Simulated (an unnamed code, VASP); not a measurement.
# TiSeS: VASP beside the unnamed code, part 2 of 2

Aim: how closely do two programs agree when they are given the same cell, functional and k mesh? The cell is taken from a series of runs on this material, whose earlier steps may have relaxed, scaled, displaced or heated it; both programs get it as it stands.

VASP 6.6.1 and the unnamed code.

So far: The starting structure; VASP: zone-centre phonons, PBEsol.

## Step 3: unnamed code: zone-centre phonons, PBEsol

Level of this step: the unnamed code beside VASP: Kohn-Sham DFT, plane waves, PBEsol (unnamed code).

The unnamed code runs on its PAW soft_1 files.

The same cell, functional, mesh and smearing now go to the unnamed code, which takes its cutoff from its data sets.

input.yaml

```yaml
crystal:
  lattice:
    - [3.4099453813, 0.0, 0.0]
    - [-1.7049726907, 2.9530993257, 0.0]
    - [0.0, 0.0, 30.0]
  atoms:
    - { symbol: Ti, position: [0.0, 0.0, 0.3353131118] }
    - { symbol: S, position: [0.3333333333, 0.6666666667, 0.3801394222] }
    - { symbol: Se, position: [0.6666666667, 0.3333333333, 0.2812141327] }
  periodic: [true, true, false]
kpoints:
  mp_grid: { grid: [15, 15, 1] }
hamiltonian:
  xc: pbesol
  pseudopotentials: { kind: paw, paw: { folder: soft_1 }, xc_functional: pbe }
scf:
  occupations: { method: methfessel_paxton, width: 0.2 }
output:
  eigenvalues: true
phonons:
  method: dfpt
```

The run is started by

```
dft run input.yaml --threads 8 --pin off --max-ram 16384MiB --backend cpu --events-out ev --progress --plain --runs-dir out
```

Numbers of over 12 decimals in the logs are rounded to 6 here.

Output:

```text
Engine: dft, x86_64-unknown-linux-gnu
Pseudopotentials: kind: paw
Pseudopotential: Ti, paw, valence charge 12, recommended cutoff 420 eV (normal), soft_1/Ti.paw
Pseudopotential: S, paw, valence charge 6, recommended cutoff 420 eV (normal), soft_1/S.paw
Pseudopotential: Se, paw, valence charge 16, recommended cutoff 420 eV (normal), soft_1/Se.paw
Functional definition: PBEsol
  exchange = pbesol_x
  correlation = pbesol_c
Crystal: 3 atoms, lattice volume = 302.097 Å³
Basis set: ecut = 420 eV, 5909 PW (Γ), exchange–correlation on 48×48×432 points (8 copies of the dense FFT grid, shifted against one another)
Bands: 21, of which v1, the nominal top of the filled ones, is band 17 counted from 1 (16 counted from 0)
Symmetry: 6 space group operations
k-points: 64 of 225 (irreducible under 2 space group operations, time reversal used)
Non-local potential: Ti, projectors of the file, l = 0: 3, l = 1: 2, l = 2: 3, l = 3: 1
Non-local potential: S, projectors of the file, l = 0: 2, l = 1: 2, l = 2: 1
Non-local potential: Se, projectors of the file, l = 0: 2, l = 1: 2, l = 2: 3, l = 3: 1
PAW form: soft (Blöchl's): semilocal exchange-correlation on the pseudo side does not see the compensation charge
PAW frozen core: Ti, regenerated for the run's functional, and the local potential with it (the file was generated under x = pbe(κ = 0.804, μ = 0.219515), c = pbe(β = 0.066725))
PAW frozen core: S, regenerated for the run's functional, and the local potential with it (the file was generated under x = pbe(κ = 0.804, μ = 0.219515), c = pbe(β = 0.066725))
PAW frozen core: Se, regenerated for the run's functional, and the local potential with it (the file was generated under x = pbe(κ = 0.804, μ = 0.219515), c = pbe(β = 0.066725))
PAW one-centre angular grid: Ti, 590 points (default); XC on 64 Gauss nodes
PAW one-centre angular grid: S, 110 points (default); XC on 64 Gauss nodes
PAW one-centre angular grid: Se, 590 points (default); XC on 64 Gauss nodes
Initial density: superposition of atomic densities (neutral atoms: chi_scale 0, normalization atom)
Initial wavefunctions: pseudopotential atomic-orbital guess
Functional: x = pbesol(κ = 0.804, μ = 0.123457), c = pbesol(β = 0.046)
SCF iter   1: F=—  HF=-8787.423794 eV  |F-HF|=—  |Δ(HF+E_count)|=         —  Δρ=2.58e-2  dr2=2.58e0  ethr=3.10e-3  ⟨swp⟩=14.7  Hψ=10983  notcnv=0
preconditioner: auto → LDOS  [insulator: Δε(μ)=0.269 eV  Ē_g=7.624 eV  σ=0.200 eV  W_gap=0.74  n_scr=18 (ndim 8)  ℏωp=8.5 eV  f_vac=0.766  D(μ)=0.39/eV (n_scr^D=4)  ε∞_Penn≈2.3  β→1.0]
SCF iter   2: F=—  HF=-8788.298512 eV  |F-HF|=—  |Δ(HF+E_count)|=   8.75e-1  S|Δr|=    0.00e0  Δρ=4.51e-2  dr2=8.35e0  ethr=3.10e-3  ⟨swp⟩=4.7  Hψ=4103  notcnv=0  defer=1  recentre
SCF iter   3: F=—  HF=-8786.782828 eV  |F-HF|=—  |Δ(HF+E_count)|=    1.52e0  S|Δr|=    0.00e0  Δρ=1.07e-2  dr2=5.14e-1  ethr=3.10e-3  ⟨swp⟩=4.4  Hψ=3742  notcnv=0
SCF iter   4: F=—  HF=-8786.715794 eV  |F-HF|=—  |Δ(HF+E_count)|=   6.70e-2  S|Δr|=    0.00e0  Δρ=2.68e-3  dr2=6.86e-2  ethr=1.51e-3  ⟨swp⟩=2.7  Hψ=2488  notcnv=0
SCF iter   5: F=—  HF=-8786.705394 eV  |F-HF|=—  |Δ(HF+E_count)|=   1.04e-2  S|Δr|=    0.00e0  Δρ=1.10e-3  dr2=7.93e-3  ethr=2.02e-4  ⟨swp⟩=2.8  Hψ=2157  notcnv=0
SCF iter   6: F=—  HF=-8786.704316 eV  |F-HF|=—  |Δ(HF+E_count)|=   1.08e-3  S|Δr|=    0.00e0  Δρ=2.68e-4  dr2=5.05e-4  ethr=2.33e-5  ⟨swp⟩=3.1  Hψ=2171  notcnv=0
SCF iter   7: F=—  HF=-8786.704277 eV  |F-HF|=—  |Δ(HF+E_count)|=   3.91e-5  S|Δr|=    0.00e0  Δρ=5.17e-5  dr2=1.09e-5  ethr=1.49e-6  ⟨swp⟩=3.0  Hψ=2344  notcnv=0
SCF iter   8: F=—  HF=-8786.704287 eV  |F-HF|=—  |Δ(HF+E_count)|=   1.02e-5  S|Δr|=    0.00e0  Δρ=1.81e-5  dr2=2.31e-6  ethr=3.20e-8  ⟨swp⟩=3.7  Hψ=2955  notcnv=0
SCF iter   9: F=—  HF=-8786.704280 eV  |F-HF|=—  |Δ(HF+E_count)|=   7.06e-6  S|Δr|=    0.00e0  Δρ=3.64e-6  dr2=5.62e-8  ethr=6.79e-9  ⟨swp⟩=2.6  Hψ=2113  notcnv=0
SCF iter  10: F=—  HF=-8786.704280 eV  |F-HF|=—  |Δ(HF+E_count)|=   2.15e-7  S|Δr|=    0.00e0  Δρ=6.33e-7  dr2=9.90e-10  ethr=1.65e-10  ⟨swp⟩=3.9  Hψ=3242  notcnv=0
SCF iter  11: F=—  HF=-8786.704280 eV  |F-HF|=—  |Δ(HF+E_count)|=   1.11e-8  S|Δr|=    0.00e0  Δρ=1.90e-7  dr2=1.00e-10  ethr=2.91e-12  ⟨swp⟩=3.2  Hψ=2994  notcnv=0
SCF iter  12: F=—  HF=-8786.704280 eV  |F-HF|=—  |Δ(HF+E_count)|=   1.18e-9  S|Δr|=    0.00e0  Δρ=4.98e-8  dr2=1.15e-11  ethr=1.00e-12  ⟨swp⟩=3.0  Hψ=2279  notcnv=0
SCF iter  13: F=-8786.704280 eV  HF=-8786.704280 eV  |F-HF|=4.73e-11  |Δ(HF+E_count)|=  5.64e-10  S|Δr|=    0.00e0  Δρ=1.30e-8  dr2=5.36e-13  ethr=1.00e-12  ⟨swp⟩=13.2  Hψ=9273  notcnv=0
SCF 1 converged in 13 iterations: F = -8786.704280 eV  dr2 = 5.36e-13
  greatest PAW one-centre occupation: 1.000 electrons in one spin orbital (limit 2), on the Se atom at site 2 (counted from 0), in its partial waves of l = 2
DFPT response loops at Γ: preconditioner auto → none (partly filled bands, converged f_vac=0.775); β = 0.50; Broyden in place of MSR1
SCF converged after 13 iterations
Stability not checked: this state was not tested for a lower state beside it, because cold or Methfessel-Paxton smearing, or corrected tetrahedra, fill the levels in a way that the test cannot read (fill_not_monotonic; see scf.lower_state_search)
Free energy (F): -8786.704280 eV
Harris-Foulkes:  -8786.704280 eV  (|F-HF|=4.73e-11)
Internal energy: -8786.705152 eV  (E = F + TS)
E sigma→0 (E₀):  -8786.704498 eV
Entropy (-TS):   0.000872 eV (0.291 meV/atom)
Fermi energy:    -5.438118 eV
--- Per-component energies (eV) ---
  E_band       = -1058.738688
  E_kinetic    = 496.335017
  E_local      = -66920.575946  (includes V_loc(G=0)·N_el)
  E_nonlocal   = -257.239297
  E_hartree    = 33155.954115
  E_xc         = -288.306165
  E_vxc        = -318.458621  (∫ρ·V_xc dr)
  E_paw        = -3694.815270  (= ΣΔE_a)
  E_vpaw       = -370.707671  (= ΣTr[D̂ρ^β])
  E_aug_tail   = -0.000429  (compensation charges beyond the density's cutoff)
  E_ewald      = 28720.733037
  E_core_change = 1.209786  (= ΣΔE_core)
  E_smearing   = 0.000872  (= −TS)
  E_closure    = -0.000000  (closes the sum)
  Σ components = -8786.704280   (vs F -8786.704280, Δ=0.00e0)
--- Band table (eV; the first three rows and the last of 64) ---
  k-point 0: bands = [... 13 lower, -8.1148, -7.1051, -4.9839, -4.9839, -4.9358, -4.9358, -4.4495, -1.7017]
  k-point 1: bands = [... 13 lower, -8.1007, -6.9410, -5.6232, -5.4074, -4.7853, -4.5289, -4.2510, -1.9633]
  k-point 2: bands = [... 13 lower, -8.0668, -6.7714, -6.4757, -5.8180, -4.8455, -4.1756, -4.0168, -2.4075]
  k-point 63: bands = [... 13 lower, -8.5493, -8.4597, -7.8293, -7.2232, -4.5884, -4.0200, -3.6678, -2.6761]
--- Phonons (Γ-DFPT): 6 representative perturbations + reference, on 64 of 225 k-points (Σ response iterations 27) ---
  k mesh reduced under 2 symmetry operations, with k and −k counted as one. Each operation leaves every solved perturbation unchanged. A smaller set is not used because it would not reduce the number of displacements times k-points to solve
  ASR residual: 5.571e-5 → 0.000e0 eV/Å²; symmetrization residual: 3.074e-5 eV/Å²
  ASR residual per site (eV/Å²): 5.57e-5 2.96e-5 2.33e-5
  Γ frequencies (cm⁻¹): 0.00 0.00 0.00 126.05 126.05 231.33 231.33 245.44 370.87
  non-analytic LO–TO correction: not included (Born effective charges unavailable; polar crystals: no LO–TO splitting at Γ)
```

Elapsed: 36 s, on 8 threads of Intel Xeon Platinum 8581C at 2.10GHz (Emerald Rapids), shared host; peak memory 1.9 GiB.

Reading the cycles: dr2 is the Hartree energy of the density residual (eV), the measure of convergence; HF is the Harris–Foulkes estimate of the energy, which meets the free energy F at convergence.

## Step 4: Comparison

Known differences besides the potentials themselves: the unnamed code cuts the interaction across the vacuum, VASP repeats the sheet without a dipole correction; the data sets hold 34 valence electrons in the unnamed code (on its PAW soft_1 files) and 24 in VASP; the cutoff is 420 eV in the unnamed code and 500 eV in VASP; the unnamed code makes its cores anew for this functional, VASP keeps those of its PBE data sets. Total energies have different zeros and are not compared.

Compared:

```csv
quantity,unnamed code,VASP,difference
optical mode 1 to 2 (cm⁻¹),126.0,127.0,-0.75 %
optical mode 3 to 4 (cm⁻¹),231.3,231.7,-0.16 %
optical mode 5 (cm⁻¹),245.4,245.7,-0.12 %
optical mode 6 (cm⁻¹),370.9,371.4,-0.13 %
```

Modes are paired by rising frequency, not by their patterns, so a pair may set unlike modes beside each other; they are those without the splitting of longitudinal modes. Where the cell holds vacuum, a pressure given here is an average over it and none of the material.

## Step 5: Summary of results

| Property | Result |
| --- | --- |
| r.m.s. difference of the optical zone-centre modes, each program's sorted by frequency (zone-centre phonons, PBEsol) | 0.63 cm⁻¹ |
| difference in optical mode 1 to 2 (zone-centre phonons, PBEsol) | -0.7 % |

In words: The r.m.s. difference of the optical zone-centre modes, each program's sorted by frequency is 0.63 cm⁻¹ (zone-centre phonons, PBEsol). The data sets hold unlike numbers of valence electrons (34 in the unnamed code and 24 in VASP), so part of the differences may come from the potentials. Among the rows given in per cent, the largest difference of the zone-centre phonons, PBEsol pair is in optical mode 1 to 2, -0.7 %. VASP runs on this material, other cells and data sets included, that failed, so that no pair exists: zone-centre phonons, PBEsol (timeout). How closely two codes agree says nothing of how well the functional describes the real material.

[Lines on the potential files, build, host, timing and source positions are cut from VASP's logs without a mark.]

[Logs are printed without paths, hosts, clocks, repeated set-up lines and the standing remarks that a program may print on its own settings, such as how far it seeks lower states.]

[Hosts, paths, dates, database ids (printed as entryN), source tags and the programs' standing remarks are cut or masked in the printed files.]

[VASP runs that did not converge can be left out without a line of their own.]
